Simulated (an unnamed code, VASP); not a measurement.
# As in two plane-wave programs, part 2 of 2

One calculation is typed for both programs; each brings its own data sets. How far apart do they land? The cell is taken from a series of runs on this material, whose earlier steps may have relaxed, scaled, displaced or heated it; both programs get it as it stands.

VASP 6.6.1 and the unnamed code.

So far: Starting point; VASP: zone-centre phonons, PBE, pair 1; the unnamed code: zone-centre phonons, PBE, pair 1; Comparison.

### 5. VASP: zone-centre phonons, PBE, pair 2

Level of this step: PBE; plane waves and PAW (As) (VASP).

Second derivatives magnify differences that forces hide, and they need a tight electronic threshold.

INCAR reads:

```
SYSTEM = As
PREC = Accurate
ENCUT = 500
EDIFF = 1E-08
NELM = 120
ISMEAR = 0
SIGMA = 0.01
LREAL = .FALSE.
ALGO = Normal
GGA = PE
NBANDS = 11
LORBIT = 11
LWAVE = .FALSE.
LCHARG = .FALSE.
ISIF = 2
IBRION = 8
LASPH = .TRUE.
GGA_COMPAT = .FALSE.
EFERMI = MIDGAP
NELMDL = -8
KPAR = 2
```

POSCAR reads:

```
As
1.0
    3.4980515778      0.0000000000      0.0000000000
   -1.7490257889      3.1230943609      0.0000000000
    0.0000000000      0.0000000000     26.5800000000
As
2
Direct
    0.3343732053      0.6687464106      0.4026578025
    0.6656267946      0.3312535892      0.3497876452
```

KPOINTS reads:

```
Automatic mesh
0
Gamma
9 9 1
0 0 0
```

Potentials, in the order of the species: As (PBE family, release 64).

Command:

```
$ mpirun -np 2 vasp_std
```

Numbers of over 12 decimals in the logs are rounded to 6 here.

The log of the run:

```text
[... set-up lines as in an earlier step ...]
 entering main loop
       N       E                     dE             d eps       ncg     rms          rms(c)
DAV:   1     0.640488031462E+02    0.64049E+02   -0.28084E+03   550   0.566E+02
DAV:   2    -0.306769479243E+01   -0.67116E+02   -0.59140E+02   859   0.919E+01
DAV:   3    -0.931932357538E+01   -0.62516E+01   -0.62410E+01   845   0.393E+01
DAV:   4    -0.937781475354E+01   -0.58491E-01   -0.58426E-01   770   0.452E+00
[...]
DAV:  24    -0.931231803237E+01   -0.71548E-07   -0.29580E-10   688   0.630E-05    0.831E-06
DAV:  25    -0.931231804509E+01   -0.12721E-07    0.43306E-10   618   0.219E-05    0.415E-06
DAV:  26    -0.931231805036E+01   -0.52747E-08    0.46450E-10   541   0.133E-05
   1 F= -.93123181E+01 E0= -.93123181E+01  d E =0.000000E+00
 Linear response reoptimize wavefunctions to high precision
DAV:   1    -0.931231805075E+01   -0.39000E-09    0.50665E-10   701   0.334E-06
DAV:   2    -0.931231805079E+01   -0.39563E-10    0.50353E-10   434   0.557E-07
 Linear response DOF=           3
 Linear response progress:
[...]
RMM:   7    -0.375706817943E-01    0.90693E-06   -0.74984E-11  1052   0.367E-04    0.135E-04
RMM:   8    -0.375704977025E-01    0.18409E-06   -0.32703E-09  1038   0.252E-04    0.273E-05
RMM:   9    -0.375705021524E-01   -0.44499E-08   -0.10829E-09  1056   0.596E-05    0.758E-06
 first order change of Fermi-energy   0.12889E+01
 force on displaced ion       1 direction 2 :  -0.000  -7.949  -0.272
 Linear response progress:
  Degree of freedom:   3/  3
       N       E                     dE             d eps       ncg     rms          rms(c)
RMM:   1    -0.683359690754E-01   -0.68336E-01    0.44231E-02  1258   0.108E+00
RMM:   2    -0.669164486049E-01    0.14195E-02   -0.19905E-03   934   0.255E-01    0.899E-02
RMM:   3    -0.664548691132E-01    0.46158E-03   -0.22975E-04   999   0.742E-02    0.536E-02
RMM:   4    -0.661280118375E-01    0.32686E-03   -0.26328E-04  1033   0.728E-02    0.151E-02
[...]
RMM:  15    -0.662053949526E-01   -0.14671E-07    0.60439E-10  1116   0.897E-05    0.171E-05
RMM:  16    -0.662054777285E-01   -0.82776E-07    0.97114E-09  1127   0.280E-05    0.880E-06
RMM:  17    -0.662054823079E-01   -0.45794E-08    0.46225E-09  1112   0.264E-05    0.318E-06
 first order change of Fermi-energy   0.31591E+01
 force on displaced ion       1 direction 3 :   0.000  -0.274 -13.406
 Linear response finished
```

Hardware: 2 MPI ranks of AMD EPYC 9R45 (Zen 5), shared host.

OUTCAR, selected parts (step 5):

```text
  Total        1.2745519      0.2672601      0.1230731      0.0000000      0.0044917      0.0000000
  in kB        7.0323716      1.4746140      0.6790589      0.0000000      0.0247832      0.0000000
  external PRESSURE =       3.0620149 kB  Pullay stress =       0.0000000 kB

 POSITION                                       TOTAL-FORCE (eV/Angst)
 -----------------------------------------------------------------------------------
     -0.00000      2.08856     10.70264         0.000000      0.003203      0.089102
      1.74903      1.03454      9.29736         0.000000     -0.003203     -0.089102
 -----------------------------------------------------------------------------------
    total drift:                               -0.000000     -0.000000     -0.000001

[... 2 further parts left out ...]
```

### 6. The unnamed code: zone-centre phonons, PBE, pair 2

The same cell, functional and mesh now go to the unnamed code, which takes its cutoff from its data sets.

The cell is taken from a series of runs on this material, whose earlier steps may have relaxed, scaled, displaced or heated it; both programs get it as it stands.

input.yaml reads:

```yaml
crystal:
  lattice:
    - [3.4980515778, 0.0, 0.0]
    - [-1.7490257889, 3.1230943609, 0.0]
    - [0.0, 0.0, 26.58]
  atoms:
    - { symbol: As, position: [0.3343732054, 0.6687464107, 0.4026578025] }
    - { symbol: As, position: [0.6656267946, 0.3312535893, 0.3497876452] }
  periodic: [true, true, false]
kpoints:
  mp_grid: { grid: [9, 9, 1] }
hamiltonian:
  xc: pbe
  pseudopotentials: { kind: paw, paw: { folder: soft_1 } }
scf:
  occupations: { method: fixed }
output:
  eigenvalues: true
phonons:
  method: dfpt
```

Command:

```
$ dft run input.yaml --threads 4 --pin off --max-ram 16384MiB --backend cpu --events-out ev --progress --plain --runs-dir out
```

The log of the run:

```text
[...]
Crystal: 2 atoms, lattice volume = 290.380 Å³
Basis set: ecut = 420 eV, 5607 PW (Γ), exchange–correlation on 48×48×360 points (8 copies of the dense FFT grid, shifted against one another)
Bands: 19, of which v1, the nominal top of the filled ones, is band 15 counted from 1 (14 counted from 0)
Symmetry: 4 space group operations
[...]
k-point 24: bands = [... 11 lower, -13.5526, -8.6863, -8.6121, -6.1062, -2.3545, -2.2349, -0.5095, 1.6596]
  ° read free of the cell's end (the report's vacuum.weakly_bound_levels)
[...]
ASR residual: 1.190e-4 → 0.000e0 eV/Å²; symmetrization residual: 2.456e-6 eV/Å²
[...]
ASR residual per site (eV/Å²): 1.19e-4 1.19e-4
  Γ frequencies (cm⁻¹): 0.00 0.00 0.00 237.44 243.24 308.49
[...]
[key lines of the parts left out:]
SCF converged after 8 iterations
Free energy (F): -9712.262053 eV
Fermi energy:    -5.030184 eV
```

Run time: 15 s. Hardware: 4 threads of Intel Xeon Platinum 8488C (Sapphire Rapids), shared host; peak memory 0.94 GiB.

### 7. Side by side

What differs besides the data sets and the points named for the pairs above, as far as they apply: the data sets hold 30 valence electrons in the unnamed code (on its PAW soft_1 files) and 10 in VASP. Total energies have different zeros and are not compared.

The two programs side by side:

```
             quantity  unnamed  VASP  difference
optical mode 1 (cm⁻¹)   237.4  240.0     -1.07 %
optical mode 2 (cm⁻¹)   243.2  245.8     -1.04 %
optical mode 3 (cm⁻¹)   308.5  312.1     -1.16 %
```

Modes are paired by rising frequency, not by their patterns, so a pair may set unlike modes beside each other; they are those without the splitting of longitudinal modes. Where the cell holds vacuum, a pressure given here is an average over it and none of the material.

### 8. VASP: zone-centre phonons, PBE, pair 3

Second derivatives magnify differences that forces hide, and they need a tight electronic threshold.

INCAR is that of step 5.

POSCAR reads:

```
As
1.0
    3.6062387400      0.0000000000      0.0000000000
   -1.8031193700      3.0294015301      0.0000000000
    0.0000000000      0.0000000000     26.5800000000
As
2
Direct
    0.3321760964      0.6643521928      0.4026572827
    0.6678239036      0.3356478072      0.3497881650
```

KPOINTS is that of step 5.

Command:

```
$ mpirun -np 2 vasp_std
```

The log of the run:

```text
[... set-up lines as in an earlier step ...]
 entering main loop
       N       E                     dE             d eps       ncg     rms          rms(c)
DAV:   1     0.639736187507E+02    0.63974E+02   -0.27434E+03   550   0.561E+02
DAV:   2    -0.230116182788E+01   -0.66275E+02   -0.58633E+02   854   0.928E+01
DAV:   3    -0.929510194043E+01   -0.69939E+01   -0.69653E+01   836   0.406E+01
DAV:   4    -0.937796325286E+01   -0.82861E-01   -0.82825E-01   727   0.499E+00
[...]
DAV:  24    -0.931266925974E+01   -0.68145E-07   -0.27447E-10   675   0.606E-05    0.926E-06
DAV:  25    -0.931266927170E+01   -0.11964E-07    0.45002E-10   615   0.201E-05    0.422E-06
DAV:  26    -0.931266927711E+01   -0.54105E-08    0.46891E-10   565   0.136E-05
   1 F= -.93126693E+01 E0= -.93126693E+01  d E =0.000000E+00
 Linear response reoptimize wavefunctions to high precision
DAV:   1    -0.931266927762E+01   -0.51040E-09    0.50549E-10   713   0.334E-06
DAV:   2    -0.931266927761E+01    0.15916E-10    0.50705E-10   423   0.463E-07
 Linear response DOF=           3
 Linear response progress:
[...]
RMM:   9    -0.370988323788E-01   -0.15330E-07   -0.22345E-10  1052   0.588E-05    0.697E-06
RMM:  10    -0.370988165344E-01    0.15844E-07    0.14187E-10  1081   0.180E-05    0.203E-06
RMM:  11    -0.370988198738E-01   -0.33394E-08   -0.10392E-09  1012   0.548E-06    0.600E-07
 first order change of Fermi-energy  -0.87229E+00
 force on displaced ion       1 direction 2 :  -0.000  -8.333   0.284
 Linear response progress:
  Degree of freedom:   3/  3
       N       E                     dE             d eps       ncg     rms          rms(c)
RMM:   1    -0.683684246015E-01   -0.68368E-01    0.44091E-02  1252   0.108E+00
RMM:   2    -0.669212833068E-01    0.14471E-02   -0.19926E-03   935   0.256E-01    0.899E-02
RMM:   3    -0.664601467452E-01    0.46114E-03   -0.22764E-04   989   0.742E-02    0.535E-02
RMM:   4    -0.661336319447E-01    0.32651E-03   -0.26128E-04  1035   0.728E-02    0.151E-02
[...]
RMM:  15    -0.662112300872E-01   -0.13009E-07    0.12100E-09  1119   0.888E-05    0.173E-05
RMM:  16    -0.662113129109E-01   -0.82824E-07   -0.94269E-09  1123   0.280E-05    0.905E-06
RMM:  17    -0.662113178102E-01   -0.48992E-08   -0.13175E-08  1113   0.261E-05    0.322E-06
 first order change of Fermi-energy   0.32154E+01
 force on displaced ion       1 direction 3 :   0.000   0.280 -13.403
 Linear response finished
```

Parts of OUTCAR (step 8):

```text
  Total        0.3005534      1.2389784      0.1230323      0.0000000     -0.0045613      0.0000000
  in kB        1.6583106      6.8360943      0.6788340      0.0000000     -0.0251670      0.0000000
  external PRESSURE =       3.0577463 kB  Pullay stress =       0.0000000 kB

 POSITION                                       TOTAL-FORCE (eV/Angst)
 -----------------------------------------------------------------------------------
     -0.00000      2.01259     10.70263         0.000000     -0.003214      0.089112
      1.80312      1.01681      9.29737        -0.000000      0.003214     -0.089112
 -----------------------------------------------------------------------------------
    total drift:                               -0.000000      0.000000     -0.000001

[... 1 part as in an earlier step ...]

[... 1 further part left out ...]
```

### 9. The unnamed code: zone-centre phonons, PBE, pair 3

The same cell, functional and mesh now go to the unnamed code, which takes its cutoff from its data sets.

The cell is taken from a series of runs on this material, whose earlier steps may have relaxed, scaled, displaced or heated it; both programs get it as it stands.

input.yaml, the sections that differ from step 6:

```yaml
crystal:
  lattice:
    - [3.60623874, 0.0, 0.0]
    - [-1.80311937, 3.0294015301, 0.0]
    - [0.0, 0.0, 26.58]
  atoms:
    - { symbol: As, position: [0.3321760964, 0.6643521928, 0.4026572827] }
    - { symbol: As, position: [0.6678239036, 0.3356478072, 0.349788165] }
  periodic: [true, true, false]
# kpoints, hamiltonian, scf, output, phonons: as in step 6
```

Command:

```
$ dft run input.yaml --threads 4 --pin off --max-ram 16384MiB --backend cpu --events-out ev --progress --plain --runs-dir out
```

The log of the run:

```text
[...]
Crystal: 2 atoms, lattice volume = 290.380 Å³
Basis set: ecut = 420 eV, 5625 PW (Γ), exchange–correlation on 60×60×360 points (8 copies of the dense FFT grid, shifted against one another)
Bands: 19, of which v1, the nominal top of the filled ones, is band 15 counted from 1 (14 counted from 0)
Symmetry: 4 space group operations
[...]
k-point 24: bands = [... 11 lower, -13.5483, -8.6335, -8.6016, -6.1599, -2.3628, -2.1336, -0.1116, 1.6073]
  ° read free of the cell's end (the report's vacuum.weakly_bound_levels)
[...]
ASR residual: 1.369e-4 → 0.000e0 eV/Å²; symmetrization residual: 1.168e-6 eV/Å²
[...]
ASR residual per site (eV/Å²): 1.28e-4 1.37e-4
  Γ frequencies (cm⁻¹): 0.00 0.00 0.00 237.53 243.12 308.49
[...]
[key lines of the parts left out:]
SCF converged after 8 iterations
Free energy (F): -9712.262402 eV
Fermi energy:    -5.041078 eV
```

Wall time 16 s (4 threads of Intel Xeon Platinum 8488C (Sapphire Rapids), shared host); peak memory 1 GiB.

### 10. Differences

What differs besides the data sets and the points named for the pairs above, as far as they apply: the data sets hold 30 valence electrons in the unnamed code (on its PAW soft_1 files) and 10 in VASP. Total energies have different zeros and are not compared.

Both answers:

```csv
quantity,unnamed code,VASP,difference
optical mode 1 (cm⁻¹),237.5,240.1,-1.09 %
optical mode 2 (cm⁻¹),243.1,245.7,-1.06 %
optical mode 3 (cm⁻¹),308.5,312.1,-1.16 %
```

Modes are paired by rising frequency, not by their patterns, so a pair may set unlike modes beside each other; they are those without the splitting of longitudinal modes. Where the cell holds vacuum, a pressure given here is an average over it and none of the material.

### 11. Summary of results

- r.m.s. difference of the optical zone-centre modes, each program's sorted by frequency (zone-centre phonons, PBE, pair 1): 3.4 cm⁻¹
- difference in optical mode 3 (zone-centre phonons, PBE, pair 1): -1.2 %
- r.m.s. difference of the optical zone-centre modes, each program's sorted by frequency (zone-centre phonons, PBE, pair 2): 3.0 cm⁻¹
- difference in optical mode 3 (zone-centre phonons, PBE, pair 2): -1.2 %
- r.m.s. difference of the optical zone-centre modes, each program's sorted by frequency (zone-centre phonons, PBE, pair 3): 3.0 cm⁻¹
- difference in optical mode 3 (zone-centre phonons, PBE, pair 3): -1.2 %

What this shows: The r.m.s. difference of the optical zone-centre modes, each program's sorted by frequency is 3.4 cm⁻¹ (zone-centre phonons, PBE, pair 1). The data sets hold unlike numbers of valence electrons (30 in the unnamed code and 10 in VASP), so part of the differences may come from the potentials. Among the rows given in per cent, the largest difference of the zone-centre phonons, PBE, pair 1 pair is in optical mode 3, -1.2 %. Among the rows given in per cent, the largest difference of the zone-centre phonons, PBE, pair 2 pair is in optical mode 3, -1.2 %. Among the rows given in per cent, the largest difference of the zone-centre phonons, PBE, pair 3 pair is in optical mode 3, -1.2 %. 1 further pair of this series is not shown here. Such differences can come from data sets, numerical settings and the points named under the comparisons, not from the functional's error against experiment.

[Lines on the potential files, build, host, timing and source positions are cut from VASP's logs without a mark.]

[Logs are printed without paths, hosts, clocks, repeated set-up lines and the standing remarks that a program may print on its own settings, such as how far it seeks lower states.]

[Hosts, paths, dates, database ids (printed as entryN), source tags and the programs' standing remarks are cut or masked in the printed files.]

[VASP runs that did not converge can be left out without a line of their own.]
